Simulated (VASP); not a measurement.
A (110) film of Sn (diamond) is held to a substrate: the a axis is strained and b keeps its length, while the normal axis and the ions relax (no surfaces; a periodic cell). The reference cell below was relaxed on a coarse 3×5×5 mesh and came out tetragonal, not cubic: a falls short of √2 b by about as much as the largest strain applied. This is a numerical artefact, and all strains count from this cell, not from cubic Sn:

```cif
data_Sn4
_chemical_formula_sum 'Sn4'
_space_group_name_H-M_alt 'P 1'
_space_group_IT_number 1
_cell_length_a 6.37777
_cell_length_b 4.61511
_cell_length_c 4.61511
_cell_angle_alpha 90.000
_cell_angle_beta 90.000
_cell_angle_gamma 90.000
loop_
_space_group_symop_operation_xyz
  'x, y, z'
loop_
_atom_site_label
_atom_site_type_symbol
_atom_site_fract_x
_atom_site_fract_y
_atom_site_fract_z
_atom_site_occupancy
Sn1 Sn 0.00000 0.00000 0.00000 1
Sn2 Sn 0.25000 0.00000 0.50000 1
Sn3 Sn 0.50000 0.50000 0.50000 1
Sn4 Sn 0.75000 0.50000 0.00000 1
```

Calculation: LDA (Ceperley-Alder, Perdew-Zunger), VASP's LDA PAW potentials (set 64) (plane waves; VASP). The films relaxed at 500 eV, and energies and bands are at 400 eV on a 4×5×5 Γ-centred mesh. The normal strain counts from the bulk cell relaxed at the lower cut-off; gaps come from mesh and path in this cell's own zone, into which the crystal's zone is folded, and 0.00 means none. Gaps of a few hundredths of an eV rest on the distorted reference cell and on a k-point sampling that can miss a band crossing near Γ, so they do not show that a real gap opens. mBJ runs use the same cells. The 4×5×5 mesh is coarse too: it puts the -1% and +1% rows at nearly the same energy, although the -1% cell is much further from cubic, so the energies hold for this mesh only and are not converged strain energies of Sn.

Unless said otherwise, spin-orbit coupling is left out, though it shifts the bands of the heavy elements here.

```csv
strain along a (%),strain along the normal (%),E over the lowest row (meV/atom),"gap, LDA (eV)","gap, mBJ (eV)"
-2,?,?,?,?
-1,+0.38,0.1,0.00,0.04
+1,-0.42,0.0,0.00,0.04
+2,?,?,?,?
```

### Question
What belongs in the gaps?

### Answer

- -2, strain along the normal (%): +0.85
- -2, E over the lowest row (meV/atom): 1.9
- -2, gap, LDA (eV): 0.00
- -2, gap, mBJ (eV): 0.05
- +2, strain along the normal (%): -1.02
- +2, E over the lowest row (meV/atom): 1.3
- +2, gap, LDA (eV): 0.00
- +2, gap, mBJ (eV): 0.00

The compound is Sn in the diamond structure, grey tin, stable below 13 °C.
